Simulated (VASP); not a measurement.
Level of theory: PBE GGA, VASP's PBE PAW potentials (set 64) (plane waves; VASP).

The input files of a VASP run:

### POSCAR
```
SrSe
1
    0.0000000000     3.1503374139     3.1503374139
    3.1503374139     0.0000000000     3.1503374139
    3.1503374139     3.1503374139     0.0000000000
Sr Se
1 1
Direct
 -0.0079356579   0.0079356579  -0.0079356579
  0.5000000000   0.5000000000   0.5000000000
```

File KPOINTS:
```
Automatic mesh
0
Gamma
8 8 8
0 0 0
```

**INCAR**
```
ALGO = Normal
EDIFF = 1E-7
ENCUT = 480
GGA = PE
ISIF = 2
ISMEAR = 0
LASPH = T
LCHARG = F
LMAXMIX = 4
LREAL = F
LWAVE = F
NELM = 100
PREC = Accurate
SIGMA = 0.05
SYSTEM = SrSe
```

POTCAR, in this order: Sr_sv Se (PBE.64 set). Program: vasp_std.

### Question
Predict the energy per atom (σ→0), largest force, band gap (on the k-mesh).

### Answer

```
Item                              Result
------------------------  --------------
energy per atom (σ→0)     -4635 meV/atom
band gap (on the k-mesh)         2.24 eV
largest force                 0.126 eV/Å
```

**OSZICAR**
```
...
DAV:   7    -0.927120210975E+01   -0.36617E-02   -0.33563E-01  2064   0.360E+00    0.198E+00
DAV:   8    -0.926861004883E+01    0.25921E-02   -0.47237E-02  1716   0.116E+00    0.403E-01
DAV:   9    -0.926882119174E+01   -0.21114E-03   -0.15917E-03  1812   0.301E-01    0.147E-01
DAV:  10    -0.926920400499E+01   -0.38281E-03   -0.33425E-04  1672   0.135E-01    0.211E-02
DAV:  11    -0.926923135414E+01   -0.27349E-04   -0.35965E-05  2052   0.387E-02    0.205E-02
DAV:  12    -0.926923471873E+01   -0.33646E-05   -0.65093E-06  1736   0.173E-02    0.912E-03
DAV:  13    -0.926923473840E+01   -0.19667E-07   -0.25308E-07  1832   0.357E-03
   1 F= -.92692347E+01 E0= -.92692347E+01  d E =-.791145E-21
```

The compound is SrSe in the rock salt structure. This cell was strained or had an atom moved on purpose.
